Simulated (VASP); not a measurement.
Level of theory: PBE GGA, VASP's PBE PAW potentials (set 64) (plane waves; VASP).

VASP ran on this input.

INCAR:
```
ALGO=Normal
EDIFF=1E-6
ENCUT=400
GGA=PE
ISIF=2
ISMEAR=0
LASPH=T
LCHARG=F
LMAXMIX=4
LREAL=F
LWAVE=F
NELECT=9.5
NELM=100
PREC=Accurate
SIGMA=0.05
SYSTEM=Cs
```

**KPOINTS**
```
Automatic mesh
0
Gamma
8 8 8
0 0 0
```

POSCAR:
```
Cs
1
   -3.0100520000     2.9596220000     3.0152290000
    3.0100520000    -2.9596220000     3.0152290000
    3.0100520000     2.9596220000    -3.0152290000
Cs
1
Direct
  0.0000000000   0.0000000000   0.0000000000
```

POTCAR, in this order: Cs_sv (PBE.64 set). Program: vasp_std.

The resulting files:

OSZICAR:
```
       N       E                     dE             d eps       ncg     rms          rms(c)
DAV:   1     0.485594736458E+02    0.48559E+02   -0.27045E+03  1710   0.593E+02
DAV:   2     0.377437483261E+01   -0.44785E+02   -0.44136E+02  2153   0.114E+02
DAV:   3    -0.363070228806E+00   -0.41374E+01   -0.41329E+01  1843   0.403E+01
DAV:   4    -0.417732790496E+00   -0.54663E-01   -0.54652E-01  2736   0.558E+00
DAV:   5    -0.417845587881E+00   -0.11280E-03   -0.11279E-03  2253   0.184E-01    0.520E-01
DAV:   6    -0.548915086869E+00   -0.13107E+00   -0.39839E-02  2327   0.854E-01    0.185E-01
DAV:   7    -0.548549947693E+00    0.36514E-03   -0.74743E-04  2170   0.154E-01    0.178E-01
DAV:   8    -0.547165130762E+00    0.13848E-02   -0.39262E-02  1853   0.102E+00    0.143E-01
DAV:   9    -0.548184158265E+00   -0.10190E-02   -0.90770E-04  2508   0.198E-01    0.152E-01
DAV:  10    -0.545720316782E+00    0.24638E-02   -0.13202E-02  1790   0.590E-01    0.603E-02
DAV:  11    -0.545682793244E+00    0.37524E-04   -0.13410E-04  2008   0.827E-02    0.432E-02
DAV:  12    -0.545658098517E+00    0.24695E-04   -0.75075E-05  2118   0.684E-02    0.692E-03
DAV:  13    -0.545656303798E+00    0.17947E-05   -0.34576E-06  2163   0.113E-02    0.675E-03
DAV:  14    -0.545654705687E+00    0.15981E-05   -0.14522E-06  1996   0.891E-03    0.154E-03
DAV:  15    -0.545654577370E+00    0.12832E-06   -0.46345E-07  1039   0.420E-03
   1 F= -.54565458E+00 E0= -.54498430E+00  d E =-.134056E-02
```

**OUTCAR**
```
------------------------ aborting loop because EDIFF is reached ----------------------------------------
  FORCE on cell =-STRESS in cart. coord.  units (eV):
  Direction    XX          YY          ZZ          XY          YZ          ZX
  --------------------------------------------------------------------------------------
  Total        1.4647912      1.4746224      1.4629635      0.0000000      0.0000000      0.0000000
  in kB       21.8421686     21.9887672     21.8149151      0.0000000      0.0000000      0.0000000
  external PRESSURE =      21.8819503 kB  Pullay stress =       0.0000000 kB
  volume of cell :      107.45
      direct lattice vectors                 reciprocal lattice vectors
    -3.010052000  2.959622000  3.015229000     0.000000000  0.168940493  0.165824884
     3.010052000 -2.959622000  3.015229000     0.166110087  0.000000000  0.165824884
     3.010052000  2.959622000 -3.015229000     0.166110087  0.168940493  0.000000000
 POSITION                                       TOTAL-FORCE (eV/Angst)
 -----------------------------------------------------------------------------------
      0.00000      0.00000      0.00000         0.000000      0.000000      0.000000
 -----------------------------------------------------------------------------------
    total drift:                               -0.000000      0.000000      0.000000
  FREE ENERGIE OF THE ION-ELECTRON SYSTEM (eV)
  ---------------------------------------------------
  free  energy   TOTEN  =        -0.5456545774 eV

  energy  without entropy=       -0.5443140176  energy(sigma->0) =       -0.54498430
```
(Selected blocks of OUTCAR.)

The cell is charged, with a uniform compensating background.

The compound is Cs in the bcc structure. The cell was not relaxed at this level, and the lattice is slightly strained from cubic to body-centred orthorhombic (Immm). The run is one of a series of settings (ISMEAR = 0, NELECT = 9.5, SIGMA = 0.05 against the base run), some of them coarse on purpose.
